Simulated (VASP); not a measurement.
Write the native input for VASP 6.6.1 that does the following.

```yaml
Task: single point
Functional: PBE
Potentials_or_basis: VASP PAW PBE potentials, release 64 (Ac, As)
Cutoff: 520 eV
k_mesh: 6 × 6 × 4
Occupations: gaussian, width 0.05 eV
Spin: no spin polarisation
Dipole_correction: no
Further_INCAR_settings: ALGO = Normal; EDIFF = 1e-07; NBANDS = 15
```

The structure of AcAs lies in POSCAR:

```
AcAs
1.0
    4.3656898090      0.0000000000      0.0000000000
   -2.1828449045      3.7807982797      0.0000000000
    0.0000000000      0.0000000000      4.2606969594
Ac As
1 1
Direct
    0.0000000000      0.0000000000      0.0000000000
    0.6666666667      0.3333333333      0.5000000000
```

The cell comes from a database or a generator and needn't be the stable form of this composition.

These files were run (other wordings do the same):

INCAR

```
PREC = Accurate
ENCUT = 520
EDIFF = 1E-7
ISMEAR = 0
SIGMA = 0.05
LREAL = False
LASPH = True
NELM = 80
ALGO = Normal
ISIF = 2
LWAVE = False
LCHARG = False
GGA = PE
NBANDS = 15
```

KPOINTS

```
regular mesh
0
Gamma
  6 6 4
```

Potentials or basis: VASP PAW PBE potentials, release 64 (Ac, As).

Launch:

```sh
$ cat potpaw_PBE.64/Ac/POTCAR potpaw_PBE.64/As/POTCAR > POTCAR
$ mpirun -np 1 vasp_std > vasp.out
```

Results of the run:

```yaml
Pressure: -2.9 GPa
Band_gap_on_the_k_mesh: 0.16 eV, indirect (least direct gap 0.28 eV)
```

Caveat: spin-orbit coupling is left out, which moves the levels of the heavy elements.

Run time: 28 s on 1 thread of Intel(R) Xeon(R) Platinum 8488C (Sapphire Rapids) (shared host), peak memory 0.19 GiB.
